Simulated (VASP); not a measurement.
Computed with PBE GGA with D3 dispersion (Becke-Johnson damping), VASP's PBE PAW potentials (set 64) (plane waves; VASP).

VASP ran on this input.

File POSCAR:
```
MoSi2
1.0
 -1.5892485640   1.5892485640   3.8983369506
  1.5892485640  -1.5892485640   3.8983369506
  1.5892485640   1.5892485640  -3.8983369506
Si Mo
2 1
Cartesian
  1.5892485640   1.5892485640   1.2903606581
  0.0000000000  -0.0000000000   2.6079762925
  1.5892485640   1.5892485640   3.8983369506
```

KPOINTS:
```
k-points along high-symmetry lines
10
Line-mode
Reciprocal
  0.000000   0.000000   0.000000 ! GAMMA
  0.000000   0.000000   0.500000 ! X

  0.000000   0.000000   0.500000 ! X
  0.250000   0.250000   0.250000 ! P

  0.250000   0.250000   0.250000 ! P
  0.000000   0.500000  -0.000000 ! N

  0.000000   0.500000  -0.000000 ! N
  0.000000   0.000000   0.000000 ! GAMMA

  0.000000   0.000000   0.000000 ! GAMMA
  0.500000   0.500000  -0.500000 ! M

  0.500000   0.500000  -0.500000 ! M
  0.291803   0.708197  -0.291803 ! S

 -0.291803   0.291803   0.291803 ! S_0
  0.000000   0.000000   0.000000 ! GAMMA

  0.000000   0.000000   0.500000 ! X
 -0.083607   0.083607   0.500000 ! R

  0.500000   0.500000  -0.083607 ! G
  0.500000   0.500000  -0.500000 ! M
```

### INCAR
```
ENCUT=520   # plane-wave cut-off (eV)
LWAVE=F
ICHARG=11
LCHARG=F
PREC=Accurate
IVDW=12   # D3, Becke-Johnson
LASPH=T
EDIFF=1E-7   # SCF stop (eV)
LREAL=F   # projection in real space or not
LMAXMIX=4   # l cut-off of mixed one-centre charges
ALGO=Normal   # blocked Davidson
SYSTEM=MoSi2
NELM=100   # most electronic steps
ISMEAR=0   # Gaussian
GGA=PE
SIGMA=0.05
LORBIT=11
```

POTCAR, in this order: Si Mo_sv (PBE.64 set). Program: vasp_std. Read from the step before: CHGCAR.

What VASP printed:

OSZICAR:
```
       N       E                     dE             d eps       ncg     rms          rms(c)
DAV:   1     0.126650221565E+03    0.12665E+03   -0.11696E+04  2700   0.140E+03
DAV:   2    -0.192572768107E+02   -0.14591E+03   -0.14379E+03  3288   0.338E+02
DAV:   3    -0.222418453361E+02   -0.29846E+01   -0.29119E+01  3659   0.442E+01
DAV:   4    -0.222560519844E+02   -0.14207E-01   -0.14199E-01  3085   0.362E+00
DAV:   5    -0.222561914296E+02   -0.13945E-03   -0.13943E-03  3674   0.322E-01
DAV:   6    -0.222561938579E+02   -0.24283E-05   -0.24290E-05  3176   0.388E-02
DAV:   7    -0.222561939213E+02   -0.63455E-07   -0.63563E-07  3707   0.502E-03
   1 F= -.24024051E+02 E0= -.24023668E+02  d E =-.764639E-03
```

File OUTCAR:
```
 val. band max:       12.7345774825   @ k =  -0.0324   0.0324   0.0324

 cond. band min:      12.7558043865   @ k =   0.5000   0.5000  -0.2687



 k-point     1 :       0.0000    0.0000    0.0000
  band No.  band energies     occupation
      1     -48.1064      2.00000
      2     -22.2781      2.00000
      3     -22.1823      2.00000
      4     -22.1823      2.00000
      5      -1.0125      2.00000
      6       6.0753      2.00000
      7       9.1823      2.00000
      8       9.4454      2.00000
      9       9.9014      2.00000
     10       9.9014      2.00000
     11      12.9821      0.00000
     12      15.6823      0.00000
     13      15.8531      0.00000
     14      16.2034      0.00000
     15      16.2034      0.00000

 k-point     2 :       0.0000    0.0000    0.0556
  band No.  band energies     occupation
      1     -48.1052      2.00000
      2     -22.2764      2.00000
      3     -22.1907      2.00000
      4     -22.1894      2.00000
      5      -0.9147      2.00000
      6       6.1636      2.00000
      7       8.7702      2.00000
      8       9.4746      2.00000
      9       9.6431      2.00000
     10      10.3466      2.00000
     11      12.6032      1.99989
     12      15.5233      0.00000
     13      15.9013      0.00000
     14      16.0681      0.00000
     15      16.2524      0.00000

 k-point     3 :       0.0000    0.0000    0.1111
  band No.  band energies     occupation
      1     -48.1017      2.00000
      2     -22.2716      2.00000
      3     -22.2143      2.00000
      4     -22.2098      2.00000
      5      -0.6259      2.00000
      6       6.4105      2.00000
      7       8.2199      2.00000
      8       9.0228      2.00000
      9       9.5649      2.00000
     10      10.9290      2.00000
     11      11.7009      2.00000
     12      15.0613      0.00000
     13      16.0009      0.00000
     14      16.2473      0.00000
     15      16.3694      0.00000

...
```

The density is held fixed in this step, so its total energy and stress have no physical meaning. The band edges printed above are no gap: band 11 is empty at Γ and filled at the next k-points, so this is a metal, and the two values are only the sampled levels nearest the Fermi level on either side.

The compound is MoSi2 in the MoSi2 type structure. It was relaxed first.
